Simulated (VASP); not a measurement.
**KZnF3: GW quasiparticle gap**

How does the gap of KZnF3 change from the starting functional to GW? The cell has space group Pm-3m. The start is a cell from a database of measured crystal structures.

Method: PBE; plane waves and PAW (Zn, K_sv, F), in the first sound run; inputs show where later runs differ, in VASP 6.6.1.

### 1. Set-up

It takes space group Pm-3m (No. 221, cubic). Conventional cell: a = 4.050 Å, b = 4.050 Å, c = 4.050 Å, α = 90.00°, β = 90.00°, γ = 90.00°. Nearest to Zn lie 6 F at 2.02 Å. K has 12 F at 2.86 Å nearest. F has 2 Zn at 2.02 Å and 4 K at 2.86 Å nearest. Farther neighbours and most contacts between anions are not listed.

Coordinates:

```cif
data_structure
_symmetry_space_group_name_H-M 'Pm-3m'
_symmetry_Int_Tables_number 221
_cell_length_a 4.0500
_cell_length_b 4.0500
_cell_length_c 4.0500
_cell_angle_alpha 90.000
_cell_angle_beta 90.000
_cell_angle_gamma 90.000
_cell_volume 66.43
loop_
_atom_site_label
_atom_site_type_symbol
_atom_site_symmetry_multiplicity
_atom_site_Wyckoff_symbol
_atom_site_fract_x
_atom_site_fract_y
_atom_site_fract_z
_atom_site_occupancy
Zn1 Zn 1 b 0.50000 0.50000 0.50000 1
K1 K 1 a 0.00000 0.00000 0.00000 1
F1 F 3 c 0.50000 0.50000 0.00000 1
```

### 2. Relaxation

The atoms are relaxed first inside the given cell, which is kept (ISIF = 2), since band edges depend on the positions.

The input, INCAR:

```
SYSTEM = KZnF3
PREC = Accurate
ENCUT = 520
EDIFF = 1E-06
NELM = 100
ISMEAR = 0
SIGMA = 0.05
LREAL = .FALSE.
ALGO = Normal
GGA = PE
NBANDS = 27
LWAVE = .FALSE.
LCHARG = .FALSE.
KPAR = 8
IBRION = 2
NSW = 60
ISIF = 2
EDIFFG = -0.01
```

The input, POSCAR:

```
KZnF3
1.0
    4.0500000000      0.0000000000      0.0000000000
    0.0000000000      4.0500000000      0.0000000000
    0.0000000000      0.0000000000      4.0500000000
Zn K F
1 1 3
Direct
    0.5000000000      0.5000000000      0.5000000000
    0.0000000000      0.0000000000      0.0000000000
    0.5000000000      0.5000000000      0.0000000000
    0.0000000000      0.5000000000      0.5000000000
    0.5000000000      0.0000000000      0.5000000000
```

The input, KPOINTS:

```
Automatic mesh
0
Gamma
5 5 5
0 0 0
```

Potentials, in the order of the species: Zn, K_sv and F (PBE family, release 64).

Started as:

```sh
> mpirun -np 8 vasp_std
```

Output:

```text
[banner, memory and clock lines left out]
running    8 mpi-ranks, on    1 nodes
 distrk:  each k-point on    1 cores,    8 groups
 distr:  one band on    1 cores,    1 groups

 POSCAR found type information on POSCAR ZnK F
 POSCAR found :  3 types and       5 ions
|                                                                             |
|           W    W    AA    RRRRR   N    N  II  N    N   GGGG   !!!           |
|           W    W   A  A   R    R  NN   N  II  NN   N  G    G  !!!           |
|           W    W  A    A  R    R  N N  N  II  N N  N  G       !!!           |
|           W WW W  AAAAAA  RRRRR   N  N N  II  N  N N  G  GGG   !            |
|           WW  WW  A    A  R   R   N   NN  II  N   NN  G    G                |
|           W    W  A    A  R    R  N    N  II  N    N   GGGG   !!!           |
|                                                                             |
|     For optimal performance we recommend to set                             |
|       NCORE = 2 up to number-of-cores-per-socket                            |
|     NCORE specifies how many cores store one orbital (NPAR=cpu/NCORE).      |
|     This setting can greatly improve the performance of VASP for DFT.       |
|     The default, NCORE=1 might be grossly inefficient on modern             |
|     multi-core architectures or massively parallel machines. Do your        |
|     Unfortunately you need to use the default for GW and RPA                |
|     calculations (for HF NCORE is supported but not extensively tested      |
|     yet).                                                                   |
|                                                                             |

 LDA part: xc-table for (Slater+PW92), standard interpolation
 POSCAR, INCAR and KPOINTS ok, starting setup
 FFT: planning ... GRIDC
 FFT: planning ... GRID_SOFT
 FFT: planning ... GRID
 WAVECAR not read
 entering main loop
       N       E                     dE             d eps       ncg     rms          rms(c)
DAV:   1     0.453204749409E+03    0.45320E+03   -0.22738E+04   540   0.187E+03
DAV:   2     0.181674120002E+02   -0.43504E+03   -0.41873E+03   599   0.471E+02
DAV:   3    -0.215547957115E+02   -0.39722E+02   -0.39503E+02   630   0.154E+02
DAV:   4    -0.224947130771E+02   -0.93992E+00   -0.93769E+00   856   0.215E+01
DAV:   5    -0.225090021499E+02   -0.14289E-01   -0.14280E-01   695   0.221E+00    0.115E+01
DAV:   6    -0.202221220506E+02    0.22869E+01   -0.71448E+00   778   0.371E+01    0.703E+00
DAV:   7    -0.202862559679E+02   -0.64134E-01   -0.14789E+00   588   0.793E+00    0.454E+00
DAV:   8    -0.203040167537E+02   -0.17761E-01   -0.55914E-01   727   0.156E+01    0.165E+00
DAV:   9    -0.202667947492E+02    0.37222E-01   -0.90167E-02   807   0.866E+00    0.660E-01
DAV:  10    -0.202622259177E+02    0.45688E-02   -0.81819E-02   784   0.687E+00    0.262E-01
DAV:  11    -0.202624094090E+02   -0.18349E-03   -0.12878E-02   621   0.113E+00    0.128E-01
DAV:  12    -0.202625442632E+02   -0.13485E-03   -0.50874E-04   658   0.264E-01    0.131E-01
DAV:  13    -0.202622978923E+02    0.24637E-03   -0.14227E-03   725   0.136E+00    0.431E-02
DAV:  14    -0.202623118567E+02   -0.13964E-04   -0.41591E-04   719   0.254E-01    0.795E-03
DAV:  15    -0.202623114829E+02    0.37375E-06   -0.11386E-05   760   0.673E-02    0.525E-03
DAV:  16    -0.202623111611E+02    0.32181E-06   -0.48439E-06   534   0.286E-02
   1 F= -.20262311E+02 E0= -.20262311E+02  d E =-.202623E+02
 curvature:   0.00 expect dE= 0.000E+00 dE for cont linesearch  0.000E+00
 trial: gam= 0.00000 g(F)=  0.000E+00 g(S)=  0.000E+00 ort = 0.000E+00 (trialstep = 0.100E+01)
 search vector abs. value=  0.100E-09
 reached required accuracy - stopping structural energy minimisation
```

Elapsed: 3.8 s, on 8 MPI ranks of Intel Xeon 6975P-C (Granite Rapids), shared host; peak memory 1.4 GiB; 24 s of CPU time.

Lines that name or quote the potential files are left out of all logs, and their timing lines are given in words.

From OUTCAR (step 2):

```text
ion  position               nearest neighbor table
   1  0.500  0.500  0.500-   3 2.02   4 2.02   5 2.02   3 2.02   5 2.02   4 2.02
   2  0.000  0.000  0.000-
   3  0.500  0.500  0.000-   1 2.02   1 2.02
   4  0.000  0.500  0.500-   1 2.02   1 2.02
   5  0.500  0.000  0.500-   1 2.02   1 2.02

  LATTYP: Found a simple cubic cell.
 ALAT       =     4.0500000000

 Subroutine GETGRP returns: Found 48 space group operations
 (whereof 48 operations were pure point group operations)

The static configuration has the point symmetry O_h .

 Found     10 irreducible k-points:

   k-points           NKPTS =     10   k-points in BZ     NKDIM =     10   number of bands    NBANDS=     27

   dimension x,y,z NGX =    30 NGY =   30 NGZ =   30
   dimension x,y,z NGXF=    60 NGYF=   60 NGZF=   60

   ENCUT  =  520.0 eV  38.22 Ry    6.18 a.u.   7.53  7.53  7.53*2*pi/ulx,y,z

   NELECT =      42.0000    total number of electrons

 k-points in reciprocal lattice and weights: Automatic mesh
   0.00000000  0.00000000  0.00000000       0.008
   0.20000000  0.00000000  0.00000000       0.048
   0.40000000  0.00000000  0.00000000       0.048
   0.20000000  0.20000000  0.00000000       0.096
   0.40000000  0.20000000  0.00000000       0.192
   0.40000000  0.40000000  0.00000000       0.096
   0.20000000  0.20000000  0.20000000       0.064
   0.40000000  0.20000000  0.20000000       0.192
   0.40000000  0.40000000  0.20000000       0.192
   0.40000000  0.40000000  0.40000000       0.064

 average (electrostatic) potential at core
       1 -36.7606       2 -35.0808       3 -78.2297       4 -78.2297       5 -78.2297

 E-fermi :  -0.7343

 k-point     1 :       0.0000    0.0000    0.0000
  band No.  band energies     occupation
    ...
     17      -2.8180      2.00000
     18      -2.8180      2.00000
     19      -2.6115      2.00000
     20      -2.6115      2.00000
     21      -2.6115      2.00000
     22       3.0358      0.00000
     23       7.9407      0.00000
     24       7.9407      0.00000
     25       8.6495      0.00000
     26      10.2737      0.00000
    ...

 k-point     2 :       0.2000    0.0000    0.0000
  band No.  band energies     occupation
    ...
     17      -2.7763      2.00000
     18      -2.7763      2.00000
     19      -2.5882      2.00000
     20      -2.5790      2.00000
     21      -2.5790      2.00000
     22       3.7909      0.00000
     23       8.1735      0.00000
     24       8.2523      0.00000
     25       9.0761      0.00000
     26      10.2948      0.00000
    ...

 k-point     3 :       0.4000    0.0000    0.0000
  band No.  band energies     occupation
    ...
     17      -2.7788      2.00000
     18      -2.7788      2.00000
     19      -2.4759      2.00000
     20      -2.4759      2.00000
     21      -2.3744      2.00000
     22       5.3771      0.00000
     23       7.8008      0.00000
     24       8.7938      0.00000
     25      10.3189      0.00000
     26      10.3190      0.00000
    ...

  Total        2.0410293      2.0410293      2.0410293     -0.0000000     -0.0000000      0.0000000
  in kB       49.2260230     49.2260230     49.2260230     -0.0000000     -0.0000000      0.0000000
  external PRESSURE =      49.2260230 kB  Pullay stress =       0.0000000 kB

  energy-cutoff  :      520.00
  volume of cell :       66.43
      direct lattice vectors                 reciprocal lattice vectors
     4.050000000  0.000000000  0.000000000     0.246913580  0.000000000  0.000000000
     0.000000000  4.050000000  0.000000000     0.000000000  0.246913580  0.000000000
     0.000000000  0.000000000  4.050000000     0.000000000  0.000000000  0.246913580

 POSITION                                       TOTAL-FORCE (eV/Angst)
 -----------------------------------------------------------------------------------
      2.02500      2.02500      2.02500         0.000000      0.000000      0.000000
      0.00000      0.00000      0.00000         0.000000      0.000000      0.000000
      2.02500      2.02500      0.00000         0.000000      0.000000      0.000000
      0.00000      2.02500      2.02500         0.000000      0.000000      0.000000
      2.02500      0.00000      2.02500         0.000000      0.000000      0.000000
 -----------------------------------------------------------------------------------
    total drift:                                0.000000      0.000000     -0.000000

  FREE ENERGIE OF THE ION-ELECTRON SYSTEM (eV)
  ---------------------------------------------------
  free  energy   TOTEN  =       -20.2623111611 eV

  energy  without entropy=      -20.2623111611  energy(sigma->0) =      -20.26231116

 reached required accuracy - stopping structural energy minimisation

[... 3 further parts left out ...]
```

CONTCAR:

```
KZnF3
   1.00000000000000
     4.0499999999999998    0.0000000000000000    0.0000000000000000
     0.0000000000000000    4.0499999999999998    0.0000000000000000
     0.0000000000000000    0.0000000000000000    4.0499999999999998
  Zn              K               F
     1     1     3
Direct
     0.5000000000000000    0.5000000000000000    0.5000000000000000
     0.0000000000000000    0.0000000000000000    0.0000000000000000
     0.5000000000000000    0.5000000000000000    0.0000000000000000
     0.0000000000000000    0.5000000000000000    0.5000000000000000
     0.5000000000000000    0.0000000000000000    0.5000000000000000
```

The run keeps the 48 symmetry operations of its start, so it cannot find a distortion of lower symmetry.

The forces vanish from the start, and no atom moves.

This step gave:

| Item | Value |
| --- | --- |
| free energy (TOTEN) | -20.26 eV |
| Fermi energy | -0.7343 eV |
| pressure | 4.923 GPa |

The forces stay under 1e-4 eV/Å.

### 3. Ground state

This step: PBE; plane waves and PAW (Zn_GW, K_sv_GW, F_GW) (VASP 6.6.1).

The orbitals come from a self-consistent PBE run with a tight EDIFF and a narrow smearing. KPOINTS_OPT adds the bands along a path, which shows whether the mesh holds the band edges.

The input, INCAR:

```
SYSTEM = KZnF3
PREC = Accurate
ENCUT = 520
EDIFF = 1E-08
NELM = 100
ISMEAR = 0
SIGMA = 0.01
LREAL = .FALSE.
ALGO = Normal
GGA = PE
NBANDS = 27
LORBIT = 11
LWAVE = .TRUE.
LCHARG = .FALSE.
KPAR = 8
```

POSCAR is that of step 2.

The input, KPOINTS:

```
Automatic mesh
0
Gamma
4 4 4
0 0 0
```

The input, KPOINTS_OPT:

```
Line mode
12
Line-mode
Reciprocal
  0.00000000   0.00000000   0.00000000 GAMMA
  0.00000000   0.50000000   0.00000000 X

  0.00000000   0.50000000   0.00000000 X
  0.50000000   0.50000000   0.00000000 M

  0.50000000   0.50000000   0.00000000 M
  0.00000000   0.00000000   0.00000000 GAMMA

  0.00000000   0.00000000   0.00000000 GAMMA
  0.50000000   0.50000000   0.50000000 R

  0.50000000   0.50000000   0.50000000 R
  0.00000000   0.50000000   0.00000000 X

  0.50000000   0.50000000   0.00000000 M
  0.50000000   0.50000000   0.50000000 R
```

The projector-augmented-wave data sets are Zn_GW, K_sv_GW and F_GW (PBE family, release 64).

Started as:

```sh
> mpirun -np 8 vasp_std
```

Output:

```text
[banner, memory and clock lines left out]
running    8 mpi-ranks, on    1 nodes
 distrk:  each k-point on    1 cores,    8 groups
 distr:  one band on    1 cores,    1 groups

 POSCAR found type information on POSCAR ZnK F
 POSCAR found :  3 types and       5 ions
 [... a notice as in an earlier step ...]

 LDA part: xc-table for (Slater+PW92), standard interpolation
 POSCAR, INCAR and KPOINTS ok, starting setup
 FFT: planning ... GRIDC
 FFT: planning ... GRID_SOFT
 FFT: planning ... GRID
 WAVECAR not read
 entering main loop
       N       E                     dE             d eps       ncg     rms          rms(c)
DAV:   1     0.664400862731E+03    0.66440E+03   -0.19214E+04   587   0.275E+03
DAV:   2     0.732857976658E+02   -0.59112E+03   -0.56834E+03   830   0.685E+02
DAV:   3    -0.218477037488E+02   -0.95134E+02   -0.93508E+02   839   0.266E+02
DAV:   4    -0.252189599909E+02   -0.33713E+01   -0.33520E+01   893   0.534E+01
DAV:   5    -0.252739103882E+02   -0.54950E-01   -0.54864E-01   848   0.684E+00    0.902E+00
DAV:   6    -0.228458743947E+02    0.24280E+01   -0.80211E+00   896   0.649E+01    0.398E+00
DAV:   7    -0.228377164278E+02    0.81580E-02   -0.10332E+00   864   0.100E+01    0.245E+00
DAV:   8    -0.228076823659E+02    0.30034E-01   -0.15861E-01   816   0.416E+00    0.554E-01
DAV:   9    -0.228014584282E+02    0.62239E-02   -0.45134E-02   896   0.978E+00    0.184E-01
DAV:  10    -0.228018404035E+02   -0.38198E-03   -0.66230E-03   837   0.232E+00    0.101E-01
DAV:  11    -0.228019303970E+02   -0.89994E-04   -0.54688E-04   872   0.602E-01    0.569E-02
DAV:  12    -0.228019213203E+02    0.90767E-05   -0.19688E-04   863   0.829E-01    0.217E-02
DAV:  13    -0.228019161364E+02    0.51839E-05   -0.30347E-05   872   0.145E-01    0.540E-03
DAV:  14    -0.228019167466E+02   -0.61017E-06   -0.10602E-05   845   0.585E-02    0.667E-03
DAV:  15    -0.228019161018E+02    0.64474E-06   -0.54083E-06   824   0.639E-02    0.198E-03
DAV:  16    -0.228019160863E+02    0.15483E-07   -0.37038E-07   832   0.120E-02    0.994E-04
DAV:  17    -0.228019160880E+02   -0.16098E-08   -0.65254E-08   736   0.275E-03
   1 F= -.22801916E+02 E0= -.22801916E+02  d E =-.740807E-31
 Start KPOINTS_OPT (optional k-point list driver)
k-point batch [1-10\72]
       N       E                     dE             ncg
DAV:   1     0.423758501072E+04    0.48790E+03      570
DAV:   2    -0.145138462219E+04   -0.56890E+04      749
DAV:   3    -0.256157948380E+04   -0.11102E+04      888
DAV:   4    -0.261684470051E+04   -0.55265E+02      844
DAV:   5    -0.261783825464E+04   -0.99355E+00      906
DAV:   6    -0.261785987644E+04   -0.21622E-01      818
DAV:   7    -0.261786100651E+04   -0.11301E-02      890
DAV:   8    -0.261786107197E+04   -0.65464E-04      808
DAV:   9    -0.261786107683E+04   -0.48612E-05      882
DAV:  10    -0.261786107719E+04   -0.36241E-06      784
DAV:  11    -0.261786107722E+04   -0.27066E-07      722
DAV:  12    -0.261786107722E+04   -0.22510E-08      512
[...]
k-point batch [71-72\72]
       N       E                     dE             ncg
DAV:   1     0.130247107111E+05   -0.23946E+04      119
DAV:   2     0.119500208464E+05   -0.10747E+04      154
DAV:   3     0.117375341222E+05   -0.21249E+03      178
DAV:   4     0.117288783481E+05   -0.86558E+01      170
DAV:   5     0.117287143582E+05   -0.16399E+00      168
DAV:   6     0.117287091584E+05   -0.51998E-02      168
DAV:   7     0.117287089306E+05   -0.22776E-03      176
DAV:   8     0.117287089221E+05   -0.85312E-05      168
DAV:   9     0.117287089216E+05   -0.52505E-06      168
DAV:  10     0.117287089215E+05   -0.34470E-07      168
DAV:  11     0.117287089215E+05   -0.14443E-08      128
 writing wavefunctions
```

Elapsed: 17 s, on 8 MPI ranks; peak memory 1.5 GiB; 1.9 min of CPU time.

Parts of OUTCAR (step 3):

```text
The static configuration has the point symmetry O_h .

 Found     10 irreducible k-points:

   NELECT =      42.0000    total number of electrons

 E-fermi :   1.6039

 k-point     1 :       0.0000    0.0000    0.0000
  band No.  band energies     occupation
    ...
     17      -0.5005      2.00000
     18      -0.5005      2.00000
     19      -0.2955      2.00000
     20      -0.2955      2.00000
     21      -0.2955      2.00000
     22       5.3735      0.00000
     23      10.2699      0.00000
     24      10.2699      0.00000
     25      10.9846      0.00000
     26      12.5594      0.00000
    ...

 k-point     2 :       0.2500    0.0000    0.0000
  band No.  band energies     occupation
    ...
     17      -0.4569      2.00000
     18      -0.4569      2.00000
     19      -0.2558      2.00000
     20      -0.2462      2.00000
     21      -0.2462      2.00000
     22       6.4968      0.00000
     23      10.5071      0.00000
     24      10.7218      0.00000
     25      11.6957      0.00000
     26      12.5899      0.00000
    ...

  Total        0.7029852      0.7029852      0.7029852      0.0000000      0.0000000     -0.0000000
  in kB       16.9547612     16.9547612     16.9547612      0.0000000      0.0000000     -0.0000000
  external PRESSURE =      16.9547612 kB  Pullay stress =       0.0000000 kB

  FREE ENERGIE OF THE ION-ELECTRON SYSTEM (eV)
  ---------------------------------------------------
  free  energy   TOTEN  =       -22.8019160880 eV

  energy  without entropy=      -22.8019160880  energy(sigma->0) =      -22.80191609

 total charge
# of ion       s       p       d       tot
------------------------------------------
    1        0.316   0.355   9.948  10.618
    2        2.066   5.873   0.062   8.001
    3        1.685   4.157   0.000   5.842
    4        1.685   4.157   0.000   5.842
    5        1.685   4.157   0.000   5.842
--------------------------------------------------
tot          7.437  18.699  10.010  36.146

[... 8 parts as in an earlier step ...]

[... 6 further parts left out ...]
```

Numbers from this step:

```
free energy (TOTEN)               : -22.80 eV
Fermi energy                      : 1.604 eV
pressure                          : 1.695 GPa
least gap on mesh and path        : 3.849 eV
least direct gap on mesh and path : 5.669 eV
```

The highest empty bands on the path are converged less tightly, to about 0.1 eV. Electronic bands along the path, in eV, zero at the valence-band top; v1 is the highest filled band, c1 the lowest empty one:

```
          point     v4     v3     v2     v1    c1     c2     c3     c4
              Γ  -2.02  -1.82  -1.82  -1.82  3.85   8.75   8.75   9.46
0.45 of the way  -1.98  -1.80  -1.78  -1.78  4.80   8.99   9.13  10.03
              X  -1.99  -1.68  -1.68  -1.59  6.61   8.35   9.69  11.09
0.55 of the way  -1.86  -1.73  -1.61  -0.54  7.28   9.06  10.24  10.63
              M  -1.77  -1.77  -1.46   0.00  8.09  10.16  10.19  10.19
0.45 of the way  -1.86  -1.80  -1.79  -0.88  6.10   9.45   9.87  10.55
              Γ  -2.02  -1.82  -1.82  -1.82  3.85   8.75   8.75   9.46
0.55 of the way  -1.94  -1.70  -0.92  -0.92  6.76   9.77   9.77  10.80
              R  -1.44  -1.44   0.00   0.00  8.47   8.47   8.47  10.27
0.45 of the way  -1.69  -1.57  -0.97  -0.42  7.69   9.07   9.65  10.86
              X  -1.99  -1.68  -1.68  -1.59  6.61   8.35   9.69  11.09
      jump to M  -1.77  -1.77  -1.46   0.00  8.09  10.16  10.19  10.19
0.45 of the way  -1.69  -1.46  -1.09   0.00  8.22   9.23   9.23  10.75
              R  -1.44  -1.44   0.00   0.00  8.47   8.47   8.47  10.28
```

Of the projections kept (Zn, K, F), the largest for each band there; the rest of the weight can lie on other orbitals:

```
point      v4      v3      v2       v1       c1      c2       c3       c4
    Γ  F 1.00  F 0.98  F 0.98   F 0.98  Zn 0.58  K 0.97   K 0.97   K 0.72
    X  F 0.98  F 0.71  F 0.71  Zn 0.73  Zn 0.60  K 0.72   K 0.87   K 0.77
    M  F 0.67  F 0.67  F 1.00   F 0.52  Zn 0.42  K 0.81  Zn 0.49  Zn 0.49
    Γ  F 1.00  F 0.98  F 0.98   F 0.98  Zn 0.58  K 0.97   K 0.97   K 0.72
    R  F 1.00  F 1.00  F 0.52   F 0.52   K 0.61  K 0.61   K 0.61  Zn 0.52
    X  F 0.98  F 0.71  F 0.71  Zn 0.73  Zn 0.60  K 0.72   K 0.87   K 0.77
```

The cell has a gap of 3.85 eV on mesh and path.

(Continued in part 2 of 3.)

[Lines on the potential files, build, host, timing and source positions are cut from VASP's logs without a mark.]

[Logs are printed without paths, hosts, clocks, repeated set-up lines and the standing remarks that a program may print on its own settings, such as how far it seeks lower states.]

[Hosts, paths, dates, database ids (printed as entryN), source tags and the programs' standing remarks are cut or masked in the printed files.]

[Pressures printed for these runs are not shown converged in the cutoff: they can be off by several GPa and have the wrong sign.]

[In band tables of VASP the shares of atoms and orbitals are scaled to a sum of 1 inside the atoms' spheres.]
